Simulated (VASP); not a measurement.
Level of theory: AM05 GGA, VASP's PBE PAW potentials (set 64) (plane waves; VASP 6.6.1).

Input for VASP

File POSCAR:
```
Li2Se
2.932950
  0.0000000000   0.9999999800   0.9999999800
  0.9999999800   0.0000000000   0.9999999800
  0.9999999800   0.9999999800   0.0000000000
Li Se
2 1
Cart
  0.4999999900   0.4999999900   0.4999999900
  1.4999999700   1.4999999700   1.4999999700
  0.9999999800   1.9999999600   0.9999999800
```

### INCAR
```
SYSTEM  =  Li2Se
PREC  =  Accurate; ENCUT  =  520; LREAL  =  .FALSE.
LASPH  =  .TRUE.
EDIFF  =  1E-7; NELM  =  100; ALGO  =  Normal
LMAXMIX  =  4
ISMEAR  =  0; SIGMA  =  0.05
GGA  =  AM
ISIF  =  2
LWAVE  =  .FALSE.; LCHARG  =  .FALSE.
```

### KPOINTS
```
Automatic mesh
0
Gamma
7 7 7
0 0 0
```

POTCAR, in this order: Li_sv Se (PBE.64 set). Program: vasp_std.

Output of the run:

### OUTCAR
```
 ion  position               nearest neighbor table
   1  0.250  0.250  0.250-   3 2.54   3 2.54   3 2.54   3 2.54
   2  0.750  0.750  0.750-   3 2.54   3 2.54   3 2.54   3 2.54
   3  0.000  0.000  0.000-   2 2.54   2 2.54   2 2.54   1 2.54   1 2.54   1 2.54   2 2.54   1 2.54
  LATTYP: Found a face centered cubic cell.
 ALAT       =     5.8658998826
 Subroutine PRICEL returns:
 Original cell was already a primitive cell.
 Subroutine GETGRP returns: Found 48 space group operations
The static configuration has the point symmetry O_h .
The dynamic configuration has the point symmetry O_h .
 Subroutine INISYM returns: Found 48 space group operations
 Subroutine IBZKPT returns following result:
 Found     20 irreducible k-points:

 Following reciprocal coordinates:
            Coordinates               Weight
  0.000000  0.000000  0.000000      1.000000
  0.142857  0.000000  0.000000      8.000000
  0.285714  0.000000  0.000000      8.000000
  0.428571  0.000000  0.000000      8.000000
  0.142857  0.142857  0.000000      6.000000
  0.285714  0.142857  0.000000     24.000000
  0.428571  0.142857  0.000000     24.000000
 -0.428571  0.142857  0.000000     24.000000
...
```

### OSZICAR
```
       N       E                     dE             d eps       ncg     rms          rms(c)
DAV:   1     0.375962470857E+02    0.37596E+02   -0.58095E+03   400   0.118E+03
DAV:   2    -0.538861922344E+01   -0.42985E+02   -0.41759E+02   494   0.197E+02
DAV:   3    -0.110952430854E+02   -0.57066E+01   -0.56942E+01   696   0.524E+01
DAV:   4    -0.112473277063E+02   -0.15208E+00   -0.15201E+00   614   0.107E+01
DAV:   5    -0.112490203268E+02   -0.16926E-02   -0.16925E-02   588   0.101E+00    0.283E+00
DAV:   6    -0.110767553019E+02    0.17227E+00   -0.29332E-01   432   0.250E+00    0.176E+00
DAV:   7    -0.110637851531E+02    0.12970E-01   -0.15985E-01   554   0.207E+00    0.706E-01
DAV:   8    -0.110726579434E+02   -0.88728E-02   -0.24737E-02   496   0.115E+00    0.180E-01
DAV:   9    -0.110730694427E+02   -0.41150E-03   -0.17159E-03   550   0.258E-01    0.887E-02
DAV:  10    -0.110735184513E+02   -0.44901E-03   -0.10505E-03   426   0.200E-01    0.349E-02
DAV:  11    -0.110735254932E+02   -0.70420E-05   -0.63291E-05   526   0.582E-02    0.179E-02
DAV:  12    -0.110735307346E+02   -0.52414E-05   -0.27585E-05   428   0.318E-02    0.956E-04
DAV:  13    -0.110735307349E+02   -0.32821E-09   -0.28587E-07   608   0.463E-03
   1 F= -.11073531E+02 E0= -.11073531E+02  d E =-.684834E-21
```

### OUTCAR
```
------------------------ aborting loop because EDIFF is reached ----------------------------------------
  FORCE on cell =-STRESS in cart. coord.  units (eV):
  Direction    XX          YY          ZZ          XY          YZ          ZX
  --------------------------------------------------------------------------------------
  Total        0.6651905      0.6651905      0.6651905      0.0000000      0.0000000      0.0000000
  in kB       21.1209136     21.1209136     21.1209136      0.0000000      0.0000000      0.0000000
  external PRESSURE =      21.1209136 kB  Pullay stress =       0.0000000 kB
  volume of cell :       50.46
      direct lattice vectors                 reciprocal lattice vectors
     0.000000000  2.932949941  2.932949941    -0.170476827  0.170476827  0.170476827
     2.932949941  0.000000000  2.932949941     0.170476827 -0.170476827  0.170476827
     2.932949941  2.932949941  0.000000000     0.170476827  0.170476827 -0.170476827
 POSITION                                       TOTAL-FORCE (eV/Angst)
 -----------------------------------------------------------------------------------
      1.46647      1.46647      1.46647         0.000000     -0.000000      0.000000
      4.39942      4.39942      4.39942        -0.000000      0.000000      0.000000
      0.00000      0.00000      0.00000         0.000000      0.000000     -0.000000
 -----------------------------------------------------------------------------------
    total drift:                                0.000000     -0.000000      0.000000
  FREE ENERGIE OF THE ION-ELECTRON SYSTEM (eV)
  ---------------------------------------------------
  free  energy   TOTEN  =       -11.0735307349 eV

  energy  without entropy=      -11.0735307349  energy(sigma->0) =      -11.07353073
```
(Selected blocks of OUTCAR.)

The compound is Li2Se in the antifluorite structure. This cell is one point of a volume scan, at 0.94 of the reference volume.
